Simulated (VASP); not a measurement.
A convergence study with VASP on BaF$_{2}$ (space group no. 225 when undisturbed): the smearing width SIGMA (in eV) is varied, all else stays as given below, so the limit is that of these other settings. One atom is moved off its site, so that forces are finite.

```
BaF2
1.0
    0.00000     3.09070     3.09070
    3.09070     0.00000     3.09070
    3.09070     3.09070     0.00000
Ba F
1 2
Direct
  0.00809   0.00809   0.99191
  0.25000   0.25000   0.25000
  0.75000   0.75000   0.75000
```

Calculation: PBE GGA, VASP's PBE PAW potentials (set 64) (plane waves; VASP). The last row used: 400 eV cut-off, 7×7×7 Γ-centred mesh, Fermi-Dirac smearing of 0.020 eV, potentials Ba_sv F.

Unless said otherwise, spin-orbit coupling is left out, though it shifts the bands of the heavy elements here. Gaps are read on the run's mesh, which can miss a band edge. E is VASP's energy extrapolated to zero smearing (the mean of the energies with and without the entropy term), not the free energy, which falls as the smearing grows. The pressures include the Pulay stress of the 400 eV basis, which makes them too negative: read their change with smearing, not their absolute values or sign.

```tsv
setting	E (eV/atom)	pressure (GPa)	largest force (eV/Å)	gap on the mesh (eV)	irreducible k-points
SIGMA = 1.0	-5.6137	-2.09	0.211	6.881	40
SIGMA = 0.5	-5.7085	-3.02	0.206	6.840	40
SIGMA = 0.2	-5.7101	-3.03	0.206	6.839	40
SIGMA = 0.1	-5.7101	-3.03	0.206	6.839	40
SIGMA = 0.02	-5.7101	-3.03	0.206	6.839	40
```

Left out are rungs that failed or repeat a setting and relaxations that didn't move; long series are thinned to 24 rows.

The structure is a typed BaF2 crystal (space group no. 225). The cell was not relaxed at this level, it is distorted from the ideal structure.
